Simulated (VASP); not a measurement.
Calculation: r2SCAN meta-GGA, VASP's PBE PAW potentials (set 64) (plane waves; VASP).

VASP ran on this input.

INCAR:
```
# general
SYSTEM  = ZnGeN2
PREC    = Accurate
ENCUT   = 520   # plane-wave cut-off (eV)
LREAL   = Auto   # projection in real space or not
LASPH   = T   # aspherical one-centre terms

# electronic loop
EDIFF   = 1E-6   # SCF stop (eV)
NELM    = 100
ALGO    = Normal
LMAXMIX = 4   # l cut-off of mixed one-centre charges
LMIXTAU = T

# smearing
ISMEAR  = 0
SIGMA   = 0.05

# functional
METAGGA = R2SCAN

# ions
IBRION  = 2
NSW     = 60   # most ionic steps
ISIF    = 3   # ions, shape and volume
EDIFFG  = -0.02

# output
LWAVE   = F
LCHARG  = F
```

KPOINTS:
```
Automatic mesh
0
Gamma
4 3 4
0 0 0
```

File POSCAR:
```
ZnGeN2
1
    5.4441702531     0.0000000000     0.0000000000
    0.0000000000     6.4158659471     0.0000000000
    0.0000000000     0.0000000000     5.1870778963
Zn Ge N
4 4 8
Direct
  0.5836495325   0.8753568863   0.9996683174
  0.4163504675   0.1246431137   0.4996683174
  0.9163504675   0.3753568863   0.4996683174
  0.0836495325   0.6246431137   0.9996683174
  0.0769317450   0.1254478446   0.0002925465
  0.9230682550   0.8745521554   0.5002925465
  0.4230682550   0.6254478446   0.5002925465
  0.5769317450   0.3745521554   0.0002925465
  0.5971021732   0.8607029115   0.3911979684
  0.4028978268   0.1392970885   0.8911979684
  0.9028978268   0.3607029115   0.8911979684
  0.0971021732   0.6392970885   0.3911979684
  0.5669106055   0.3889251743   0.3598411678
  0.4330893945   0.6110748257   0.8598411678
  0.9330893945   0.8889251743   0.8598411678
  0.0669106055   0.1110748257   0.3598411678
```

POTCAR, in this order: Zn Ge_d N (PBE.64 set). Program: vasp_std.

What VASP printed:

OUTCAR:
```
 ion  position               nearest neighbor table
   1  0.584  0.875  1.000-  14 2.02   9 2.03  10 2.04  15 2.04
   2  0.416  0.125  0.500-  13 2.02  10 2.03   9 2.04  16 2.04
   3  0.916  0.375  0.500-  16 2.02  11 2.03  12 2.04  13 2.04
   4  0.084  0.625  1.000-  15 2.02  12 2.03  11 2.04  14 2.04
   5  0.077  0.125  0.000-  15 1.86  10 1.86  16 1.87  11 1.87
   6  0.923  0.875  0.500-  16 1.86   9 1.86  15 1.87  12 1.87
   7  0.423  0.625  0.500-  13 1.86  12 1.86  14 1.87   9 1.87
   8  0.577  0.375  0.000-  14 1.86  11 1.86  13 1.87  10 1.87
   9  0.597  0.861  0.391-   6 1.86   7 1.87   1 2.03   2 2.04
  10  0.403  0.139  0.891-   5 1.86   8 1.87   2 2.03   1 2.04
  11  0.903  0.361  0.891-   8 1.86   5 1.87   3 2.03   4 2.04
  12  0.097  0.639  0.391-   7 1.86   6 1.87   4 2.03   3 2.04
  13  0.567  0.389  0.360-   7 1.86   8 1.87   2 2.02   3 2.04
  14  0.433  0.611  0.860-   8 1.86   7 1.87   1 2.02   4 2.04
  15  0.933  0.889  0.860-   5 1.86   6 1.87   4 2.02   1 2.04
  16  0.067  0.111  0.360-   6 1.86   5 1.87   3 2.02   2 2.04
  LATTYP: Found a simple orthorhombic cell.
 ALAT       =     5.1870778963
 B/A-ratio  =     1.0495640054
 C/A-ratio  =     1.2368940809
 Subroutine PRICEL returns:
 Original cell was already a primitive cell.
 Subroutine GETGRP returns: Found  4 space group operations
The static configuration has the point symmetry C_1 .
...
```

OSZICAR:
```
       N       E                     dE             d eps       ncg     rms          rms(c)
DAV:   1     0.215579012480E+04    0.21558E+04   -0.60440E+04  3922   0.405E+03
DAV:   2     0.376228277263E+03   -0.17796E+04   -0.16729E+04  3096   0.125E+03
DAV:   3    -0.141631175656E+03   -0.51786E+03   -0.49054E+03  3262   0.328E+02
DAV:   4    -0.206308095946E+03   -0.64677E+02   -0.63590E+02  3524   0.128E+02
DAV:   5    -0.209607594236E+03   -0.32995E+01   -0.32691E+01  3576   0.308E+01    0.254E+01
DAV:   6    -0.176755461328E+03    0.32852E+02   -0.34498E+01  5344   0.781E+01    0.152E+01
DAV:   7    -0.166973030008E+03    0.97824E+01   -0.19450E+01  3416   0.184E+01    0.786E+00
DAV:   8    -0.178133662397E+03   -0.11161E+02   -0.34385E+00  4144   0.174E+01    0.364E+00
DAV:   9    -0.167346392731E+03    0.10787E+02   -0.41149E+00  4072   0.138E+01    0.263E+00
DAV:  10    -0.169769554396E+03   -0.24232E+01   -0.12273E+00  3270   0.648E+00    0.109E+00
DAV:  11    -0.169681584963E+03    0.87969E-01   -0.90959E-02  3888   0.186E+00    0.824E-01
DAV:  12    -0.169768219036E+03   -0.86634E-01   -0.90883E-03  3586   0.759E-01    0.694E-01
DAV:  13    -0.169895301345E+03   -0.12708E+00   -0.57673E-02  3564   0.167E+00    0.297E-01
DAV:  14    -0.169895349565E+03   -0.48220E-04   -0.14288E-02  3744   0.651E-01    0.125E-01
DAV:  15    -0.169894289618E+03    0.10599E-02   -0.10972E-03  4042   0.171E-01    0.129E-01
DAV:  16    -0.169896098094E+03   -0.18085E-02   -0.47521E-04  4248   0.115E-01    0.543E-02
DAV:  17    -0.169897556602E+03   -0.14585E-02   -0.33276E-04  3634   0.135E-01    0.341E-02
DAV:  18    -0.169897612246E+03   -0.55643E-04   -0.14866E-04  3512   0.597E-02    0.167E-02
DAV:  19    -0.169897616571E+03   -0.43251E-05   -0.10596E-05  3146   0.166E-02    0.186E-02
DAV:  20    -0.169897617442E+03   -0.87179E-06   -0.14198E-06  2144   0.219E-02
   1 F= -.16989762E+03 E0= -.16989762E+03  d E =-.169898E+03
       N       E                     dE             d eps       ncg     rms          rms(c)
DAV:   1    -0.169979529891E+03   -0.81913E-01   -0.30683E+00  4054   0.156E+01    0.202E+00
DAV:   2    -0.169919547674E+03    0.59982E-01   -0.35019E-01  4176   0.650E+00    0.102E+00
DAV:   3    -0.169906286837E+03    0.13261E-01   -0.23317E-02  4562   0.158E+00    0.497E-01
DAV:   4    -0.169901116159E+03    0.51707E-02   -0.10687E-02  4800   0.792E-01    0.128E-01
DAV:   5    -0.169903916842E+03   -0.28007E-02   -0.44357E-03  3314   0.436E-01    0.631E-02
DAV:   6    -0.169903779267E+03    0.13758E-03   -0.45127E-04  3792   0.223E-01    0.405E-02
DAV:   7    -0.169904005963E+03   -0.22670E-03   -0.15337E-04  3378   0.101E-01    0.161E-02
DAV:   8    -0.169904034691E+03   -0.28728E-04   -0.31458E-05  4048   0.401E-02    0.497E-03
DAV:   9    -0.169904037552E+03   -0.28612E-05   -0.52680E-06  2916   0.166E-02    0.359E-03
DAV:  10    -0.169904040205E+03   -0.26529E-05   -0.25926E-06  2548   0.141E-02    0.116E-03
DAV:  11    -0.169904040942E+03   -0.73679E-06   -0.56861E-07  1992   0.511E-03
   2 F= -.16990404E+03 E0= -.16990404E+03  d E =-.642350E-02
       N       E                     dE             d eps       ncg     rms          rms(c)
DAV:   1    -0.169906162600E+03   -0.21224E-02   -0.79808E-02  4078   0.247E+00    0.328E-01
DAV:   2    -0.169904781659E+03    0.13809E-02   -0.91215E-03  4176   0.107E+00    0.162E-01
DAV:   3    -0.169904431277E+03    0.35038E-03   -0.60307E-04  4578   0.256E-01    0.787E-02
DAV:   4    -0.169904278946E+03    0.15233E-03   -0.28226E-04  4800   0.129E-01    0.212E-02
DAV:   5    -0.169904340164E+03   -0.61218E-04   -0.11657E-04  3300   0.712E-02    0.101E-02
DAV:   6    -0.169904336990E+03    0.31743E-05   -0.13609E-05  3528   0.369E-02    0.671E-03
DAV:   7    -0.169904342842E+03   -0.58526E-05   -0.43947E-06  2868   0.176E-02    0.267E-03
DAV:   8    -0.169904342751E+03    0.91550E-07   -0.81368E-07  2072   0.830E-03
   3 F= -.16990434E+03 E0= -.16990434E+03  d E =-.672531E-02
       N       E                     dE             d eps       ncg     rms          rms(c)
DAV:   1    -0.169904434633E+03   -0.91791E-04   -0.33042E-03  4096   0.507E-01    0.669E-02
DAV:   2    -0.169904332199E+03    0.10243E-03   -0.38150E-04  4160   0.219E-01    0.331E-02
DAV:   3    -0.169904318808E+03    0.13391E-04   -0.25247E-05  4568   0.519E-02    0.161E-02
DAV:   4    -0.169904315918E+03    0.28898E-05   -0.12419E-05  4304   0.266E-02    0.434E-03
DAV:   5    -0.169904321534E+03   -0.56154E-05   -0.50890E-06  3012   0.148E-02    0.211E-03
DAV:   6    -0.169904321042E+03    0.49155E-06   -0.48344E-07  1800   0.793E-03
   4 F= -.16990432E+03 E0= -.16990432E+03  d E =-.670360E-02
       N       E                     dE             d eps       ncg     rms          rms(c)
DAV:   1    -0.169909379596E+03   -0.50581E-02   -0.71856E-01  3694   0.533E+00    0.646E-01
DAV:   2    -0.169906569053E+03    0.28105E-02   -0.47856E-02  4096   0.231E+00    0.259E-01
DAV:   3    -0.169905344336E+03    0.12247E-02   -0.31878E-03  4106   0.474E-01    0.133E-01
DAV:   4    -0.169904744367E+03    0.59997E-03   -0.13757E-03  3746   0.217E-01    0.273E-02
DAV:   5    -0.169905083052E+03   -0.33869E-03   -0.54418E-04  3322   0.150E-01    0.259E-02
DAV:   6    -0.169905112752E+03   -0.29700E-04   -0.43118E-05  3912   0.685E-02    0.128E-02
DAV:   7    -0.169905116648E+03   -0.38960E-05   -0.16045E-05  3128   0.188E-02    0.637E-03
DAV:   8    -0.169905113349E+03    0.32997E-05   -0.31736E-06  2752   0.119E-02    0.232E-03
DAV:   9    -0.169905114635E+03   -0.12861E-05   -0.27986E-06  2492   0.112E-02    0.179E-03
DAV:  10    -0.169905115764E+03   -0.11290E-05   -0.70872E-07  1980   0.650E-03    0.522E-04
DAV:  11    -0.169905115556E+03    0.20802E-06   -0.90251E-08  1806   0.214E-03
   5 F= -.16990512E+03 E0= -.16990512E+03  d E =-.794514E-03
       N       E                     dE             d eps       ncg     rms          rms(c)
DAV:   1    -0.169905831302E+03   -0.71554E-03   -0.83872E-02  3732   0.183E+00    0.221E-01
DAV:   2    -0.169905441714E+03    0.38959E-03   -0.55925E-03  4056   0.784E-01    0.888E-02
DAV:   3    -0.169905355792E+03    0.85922E-04   -0.37379E-04  4060   0.162E-01    0.458E-02
DAV:   4    -0.169905323810E+03    0.31982E-04   -0.16387E-04  3746   0.744E-02    0.922E-03
DAV:   5    -0.169905375322E+03   -0.51512E-04   -0.64133E-05  3316   0.510E-02    0.872E-03
DAV:   6    -0.169905374616E+03    0.70571E-06   -0.43893E-06  3048   0.231E-02
   6 F= -.16990537E+03 E0= -.16990537E+03  d E =-.105357E-02
```

File OUTCAR:
```
------------------------ aborting loop because EDIFF is reached ----------------------------------------
  FORCE on cell =-STRESS in cart. coord.  units (eV):
  Direction    XX          YY          ZZ          XY          YZ          ZX
  --------------------------------------------------------------------------------------
  Total       -0.1122907      0.0172154     -0.0802170      0.0000000      0.0000000      0.0000000
  in kB       -0.9874366      0.1513845     -0.7053944      0.0000000      0.0000000      0.0000000
  external PRESSURE =      -0.5138155 kB  Pullay stress =       0.0000000 kB
  volume of cell :      182.20
      direct lattice vectors                 reciprocal lattice vectors
     5.452840776  0.000000000  0.000000000     0.183390647  0.000000000  0.000000000
     0.000000000  6.432767639  0.000000000     0.000000000  0.155454084  0.000000000
     0.000000000  0.000000000  5.194268308     0.000000000  0.000000000  0.192519897
 POSITION                                       TOTAL-FORCE (eV/Angst)
 -----------------------------------------------------------------------------------
      3.18257      5.63085      5.19129        -0.003297     -0.005835     -0.010076
      2.27027      0.80191      2.59415         0.003297      0.005835     -0.010076
      4.99669      2.41447      2.59415         0.003297     -0.005835     -0.010076
      0.45615      4.01830      5.19129        -0.003297      0.005835     -0.010076
      0.41852      0.80642      0.00127        -0.011568      0.005102     -0.000788
      5.03432      5.62635      2.59841         0.011568     -0.005102     -0.000788
      2.30790      4.02280      2.59841         0.011568      0.005102     -0.000788
      3.14494      2.40996      0.00127        -0.011568     -0.005102     -0.000788
      3.25944      5.53017      2.03808         0.003163      0.003580      0.005063
      2.19340      0.90260      4.63522        -0.003163     -0.003580      0.005063
      4.91982      2.31378      4.63522        -0.003163      0.003580      0.005063
      0.53302      4.11898      2.03808         0.003163     -0.003580      0.005063
      3.08801      2.50891      1.86452        -0.009205     -0.005414      0.005802
      2.36483      3.92386      4.46165         0.009205      0.005414      0.005802
      5.09125      5.72530      4.46165         0.009205     -0.005414      0.005802
      0.36159      0.70747      1.86452        -0.009205      0.005414      0.005802
 -----------------------------------------------------------------------------------
    total drift:                                0.000000      0.000000     -0.159987
  FREE ENERGIE OF THE ION-ELECTRON SYSTEM (eV)
  ---------------------------------------------------
  free  energy   TOTEN  =      -169.9053746161 eV

  energy  without entropy=     -169.9053746161  energy(sigma->0) =     -169.90537462

 reached required accuracy - stopping structural energy minimisation
```
(Selected blocks of OUTCAR.)

File CONTCAR:
```
ZnGeN2
   1.00000000000000
     5.4528407757588617    0.0000000000000000    0.0000000000000000
     0.0000000000000000    6.4327676392984277    0.0000000000000000
     0.0000000000000000    0.0000000000000000    5.1942683076991303
  Zn              Ge              N
     4     4     8
Direct
     0.5836543078382133    0.8753393290331538    0.9994261309839911
     0.4163456921617866    0.1246606709668463    0.4994261309839912
     0.9163456921617867    0.3753393290331536    0.4994261309839912
     0.0836543078382134    0.6246606709668462    0.9994261309839911
     0.0767522947906319    0.1253611536711487    0.0002451690975947
     0.9232477052093683    0.8746388463288441    0.5002451690975948
     0.4232477052093682    0.6253611536711559    0.5002451690975948
     0.5767522947906317    0.3746388463288442    0.0002451690975947
     0.5977510630451642    0.8596871903791151    0.3923713726508750
     0.4022489369548357    0.1403128096208850    0.8923713726508749
     0.9022489369548358    0.3596871903791150    0.8923713726508749
     0.0977510630451644    0.6403128096208849    0.3923713726508750
     0.5663123094396325    0.3900205218473862    0.3589573273675386
     0.4336876905603673    0.6099794781526137    0.8589573273675386
     0.9336876905603675    0.8900205218473863    0.8589573273675386
     0.0663123094396326    0.1099794781526138    0.3589573273675386
```

The structure comes from a computed database's ZnGeN2 entry (Pna2_1); how it stands against other phases isn't given here. This run relaxes it. Symmetry was kept, so distortions that lower it aren't found. The start is the result of an earlier pass.
